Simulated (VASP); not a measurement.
Computed with PBEsol GGA, VASP's PBE PAW potentials (set 64) (plane waves; VASP 6.6.1). For the first row: Settings: 520 eV cut-off, 7×7×7 Γ-centred mesh, Gaussian smearing of 0.050 eV, potentials Sr_sv Te.

```
system            energy (eV/atom)
----------------  ----------------
SrTe (rock salt)           -4.4169
Sr atom                    -0.0371
Te atom                    -0.7043
```

Atoms are spin-polarised in a large box without symmetry, with the spin fixed by Hund's rule, and may not be in the lowest state of each functional; no zero-point energy is added.  Spin-orbit coupling is left out, which shifts such energies by up to tenths of an eV for the heavy elements here.

Question: What is the cohesive energy per atom of SrTe?

Answer: The references average (1×(-0.0371) + 1×(-0.7043))/2 = -0.3707 eV, so the cohesive energy is -0.3707 − (-4.4169) = 4.046 eV/atom.
